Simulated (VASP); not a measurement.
Output of a VASP run:

### OUTCAR
```
 ion  position               nearest neighbor table
   1  0.142  0.142  0.000-   3 1.23   4 2.07   5 2.07   5 2.07   4 2.07
   2  0.858  0.858  0.000-   3 1.23   4 2.07   5 2.07   4 2.07   5 2.07
   3  0.000  0.000  0.000-   1 1.23   2 1.23
   4  0.750  0.250  0.500-   1 2.07   2 2.07   2 2.07   1 2.07
   5  0.250  0.750  0.500-   1 2.07   2 2.07   2 2.07   1 2.07
  LATTYP: Found a body centered tetragonal cell.
 ALAT       =     3.6870000000
 C/A-ratio  =     2.3509628424
 Subroutine PRICEL returns:
 Original cell was already a primitive cell.
 Subroutine GETGRP returns: Found 16 space group operations
The static configuration has the point symmetry D_4h.
The dynamic configuration has the point symmetry D_4h.
 Subroutine INISYM returns: Found 16 space group operations
 Subroutine IBZKPT returns following result:
 Found      1 irreducible k-points:

 Following reciprocal coordinates:
            Coordinates               Weight
  0.000000  0.000000  0.000000      1.000000
   k-points           NKPTS =      1   k-points in BZ     NKDIM =      1   number of bands    NBANDS=     14
   number of dos      NEDOS =    301   number of ions     NIONS =      5
   total plane-waves  NPLWV =  46656
   dimension x,y,z NGX =    36 NGY =   36 NGZ =   36
   dimension x,y,z NGXF=    72 NGYF=   72 NGZF=   72
   ions per type =               2   1   2
   PREC   = accura    normal or accurate (medium, high low for compatibility)
   ISTART =      0    job   : 0-new  1-cont  2-samecut
   ICHARG =      2    charge: 1-file 2-atom 10-const
   ISPIN  =      1    spin polarized calculation?
   LNONCOLLINEAR =      F non collinear calculations
   LSORBIT =      F    spin-orbit coupling
   INIWAV =      1    electr: 0-lowe 1-rand  2-diag
   ENCUT  =  400.0 eV  29.40 Ry    5.42 a.u.   8.25  8.25  8.25*2*pi/ulx,y,z
   NELM   =    100;   NELMIN=  2; NELMDL= -5     # of ELM steps
   EDIFF  = 0.1E-05   stopping-criterion for ELM
   LREAL  =      F    real-space projection
   NLSPLINE    = F    spline interpolate recip. space projectors
   LMAXMIX     =    2 max onsite mixed and CHGCAR
   VOSKOWN=      0    Vosko Wilk Nusair interpolation
   EDIFFG = 0.1E-04   stopping-criterion for IOM
   NSW    =      0    number of steps for IOM
   NBLOCK =      1;   KBLOCK =      1    inner block; outer block
   IBRION =     -1    ionic relax: 0-MD 1-quasi-New 2-CG
   NFREE  =      0    steps in history (QN), initial steepest desc. (CG)
   ISIF   =      2    stress and relaxation
   ISYM   =      2    0-nonsym 1-usesym 2-fastsym
   TEIN   =    0.0    initial temperature
   TEBEG  =    0.0;   TEEND  =   0.0 temperature during run
   SMASS  =  -3.00    Nose mass-parameter (am)
   PSTRESS=    0.0 pullay stress
   NELECT =      20.0000    total number of electrons
   EFERMI =   0.00;   METHOD = LEGACY
   ISMEAR =    -1;   SIGMA  =   0.10  broadening in eV -4-tet -1-fermi 0-gaus
   IALGO  =     38    algorithm
   LDIAG  =      T    sub-space diagonalisation (order eigenvalues)
   IMIX   =      4    mixing-type and parameters
     AMIX     =   0.40;   BMIX     =  1.00
     AMIX_MAG =   1.60;   BMIX_MAG =  1.00
     AMIN     =   0.10
   GGA     = CA    functional components
   VOSKOWN =     0    Vosko Wilk Nusair interpolation
   LHFCALC =     F    Hartree Fock is set to
   LHFONE  =     F    Hartree Fock one center treatment
   AEXX    =    0.0000 exact exchange contribution
   IVDW    =     0    specifies the selected vdW correction
   LEPSILON=     F    determine dielectric tensor
   LRPA    =     F    only Hartree local field effects (RPA)
  energy-cutoff  :      400.00
  volume of cell :       58.92
      direct lattice vectors                 reciprocal lattice vectors
    -1.843500000  1.843500000  4.334000000     0.000000000  0.271223217  0.115366867
     1.843500000 -1.843500000  4.334000000     0.271223217  0.000000000  0.115366867
     1.843500000  1.843500000 -4.334000000     0.271223217  0.271223217  0.000000000
 k-point     1 :   0.0000 0.0000 0.0000  plane waves:    1075
 maximum number of plane-waves:      1075
```

### OSZICAR
```
       N       E                     dE             d eps       ncg     rms          rms(c)
DAV:   1     0.912093380741E+02    0.91209E+02   -0.86589E+03    28   0.114E+03
DAV:   2    -0.266989901743E+02   -0.11791E+03   -0.11613E+03    34   0.263E+02
DAV:   3    -0.396177624454E+02   -0.12919E+02   -0.12874E+02    56   0.777E+01
DAV:   4    -0.399464277480E+02   -0.32867E+00   -0.32866E+00    28   0.123E+01
DAV:   5    -0.399850414984E+02   -0.38614E-01   -0.38614E-01    42   0.255E+00    0.120E+01
DAV:   6    -0.354391974923E+02    0.45458E+01   -0.12870E+01    28   0.243E+01    0.570E+00
DAV:   7    -0.349471836235E+02    0.49201E+00   -0.90476E-01    34   0.702E+00    0.332E+00
DAV:   8    -0.347667118318E+02    0.18047E+00   -0.56349E-01    36   0.483E+00    0.101E+00
DAV:   9    -0.347638364682E+02    0.28754E-02   -0.31163E-02    28   0.144E+00    0.335E-01
DAV:  10    -0.347685093630E+02   -0.46729E-02   -0.58874E-03    28   0.646E-01    0.204E-01
DAV:  11    -0.347700344177E+02   -0.15251E-02   -0.21625E-03    28   0.306E-01    0.458E-02
DAV:  12    -0.347700177502E+02    0.16667E-04   -0.42201E-04    34   0.141E-01    0.195E-02
DAV:  13    -0.347700295967E+02   -0.11846E-04   -0.18917E-05    28   0.333E-02    0.750E-03
DAV:  14    -0.347700319760E+02   -0.23793E-05   -0.23950E-06    28   0.119E-02    0.124E-03
DAV:  15    -0.347700319932E+02   -0.17190E-07   -0.33674E-07    32   0.376E-03
   1 F= -.34770032E+02 E0= -.34770032E+02  d E =-.298263E-09
```

**OUTCAR**
```
------------------------ aborting loop because EDIFF is reached ----------------------------------------
  FORCE on cell =-STRESS in cart. coord.  units (eV):
  Direction    XX          YY          ZZ          XY          YZ          ZX
  --------------------------------------------------------------------------------------
  Total        3.2552844      3.2552844     -9.1441601      0.0000000      0.0000000      0.0000000
  in kB       88.5246741     88.5246741   -248.6676101      0.0000000      0.0000000      0.0000000
  external PRESSURE =     -23.8727540 kB  Pullay stress =       0.0000000 kB
  volume of cell :       58.92
      direct lattice vectors                 reciprocal lattice vectors
    -1.843500000  1.843500000  4.334000000     0.000000000  0.271223217  0.115366867
     1.843500000 -1.843500000  4.334000000     0.271223217  0.000000000  0.115366867
     1.843500000  1.843500000 -4.334000000     0.271223217  0.271223217  0.000000000
 POSITION                                       TOTAL-FORCE (eV/Angst)
 -----------------------------------------------------------------------------------
      0.00000      0.00000      1.22999         0.000000      0.000000      0.383346
      0.00000      0.00000      7.43801         0.000000      0.000000     -0.383346
      0.00000      0.00000      0.00000        -0.000000     -0.000000      0.000000
     -0.00000      1.84350      2.16700        -0.000000     -0.000000      0.000000
      1.84350     -0.00000      2.16700        -0.000000     -0.000000      0.000000
 -----------------------------------------------------------------------------------
    total drift:                               -0.000000     -0.000000      0.000000
  FREE ENERGIE OF THE ION-ELECTRON SYSTEM (eV)
  ---------------------------------------------------
  free  energy   TOTEN  =       -34.7700319932 eV

  energy  without entropy=      -34.7700319929  energy(sigma->0) =      -34.77003199
```
(Selected blocks of OUTCAR.)

File POSCAR:
```
Li2CN2
1
   -1.8435000000     1.8435000000     4.3340000000
    1.8435000000    -1.8435000000     4.3340000000
    1.8435000000     1.8435000000    -4.3340000000
N C Li
2 1 2
Direct
  0.1419000000   0.1419000000   0.0000000000
  0.8581000000   0.8581000000   0.0000000000
  0.0000000000   0.0000000000   0.0000000000
  0.7500000000   0.2500000000   0.5000000000
  0.2500000000   0.7500000000   0.5000000000
```

**Question.** Write an INCAR and KPOINTS that could have produced this output.

**Answer.** This is not unique; one that fits is the input of the run itself, LDA (Ceperley-Alder, Perdew-Zunger), plane waves, VASP's LDA PAW potentials (set 64).

### KPOINTS
```
Automatic mesh
0
Gamma
1 1 1
0 0 0
```

**INCAR**
```
SYSTEM = Li2CN2
PREC = Accurate
ENCUT = 400
EDIFF = 1E-6
NELM = 100
ALGO = Normal
LREAL = .FALSE.
LASPH = .TRUE.
ISMEAR = -1
SIGMA = 0.1
LWAVE = .FALSE.
LCHARG = .FALSE.
ISIF = 2
```

POTCAR, in this order: N C Li_sv (LDA.64 set). Program: vasp_std.

At this cut-off the stress carries a Pulay error, which pulls relaxed volumes low.

The structure comes from a measured Li2CN2 entry of the Crystallography Open Database, whose conditions weren't checked. The cell was not relaxed at this level. The k-mesh is coarse (spacing up to 2.41 per Å, 2π included), so the numbers may not be converged in it. The run is one of a series of settings (KPOINTS 1×1×1 Γ-centred mesh against the base run), some of them coarse on purpose.
